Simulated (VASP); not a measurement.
Wanted: the native input for a VASP 6.6.1 run.

```
Task                   : single point
Functional             : PBE
Potentials or basis    : VASP PAW PBE potentials, release 64 (Ta_pv, Ge_d)
Cutoff                 : 520 eV
k mesh                 : 18 × 18 × 1
Occupations            : gaussian, width 0.1 eV
Spin                   : no spin polarisation
Dipole correction      : yes
Further INCAR settings : ALGO = Fast; EDIFF = 1e-06; NBANDS = 26
```

The structure of TaGe2 lies in POSCAR:

```
TaGe2
1.0
    2.9083927123      0.0000000021      0.0000000000
   -1.4541963580      2.5187419720      0.0000000000
    0.0000000000      0.0000000000     33.2131282949
Ta Ge
1 2
Direct
    0.0000000000      0.0000000000      0.2709771847
    0.6666666667      0.3333333333      0.3418311570
    0.3333333333      0.6666666667      0.2001232123
```

The cell was built by a generator and needn't be a form met in nature.

One way to write it, as run:

INCAR

```
SYSTEM = TaGe2
ALGO = Fast
DIPOL = 0.5 0.5 0.271
EDIFF = 1E-6
ENCUT = 520
GGA = PE
IDIPOL = 3
ISIF = 2
ISMEAR = 0
LASPH = .TRUE.
LCHARG = .FALSE.
LDIPOL = .TRUE.
LREAL = .FALSE.
LWAVE = .FALSE.
NBANDS = 26
NELM = 100
PREC = Accurate
SIGMA = 0.1
```

KPOINTS

```
k-points
0
G
  18 18 1
  0 0 0
```

Potentials or basis: VASP PAW PBE potentials, release 64 (Ta_pv, Ge_d).

The run is started by

```sh
$ cat potpaw_PBE.64/Ta_pv/POTCAR potpaw_PBE.64/Ge_d/POTCAR > POTCAR
$ mpirun -np 1 vasp_std > vasp.out
```

It gave:

```
Largest force          : 0.010 eV/Å
Band gap on the k mesh : none (metal or under the smearing width)
```

Run time: 5.2 min on 1 thread of Intel(R) Xeon(R) Platinum 8488C (Sapphire Rapids), on a shared host, peak memory 0.51 GiB.
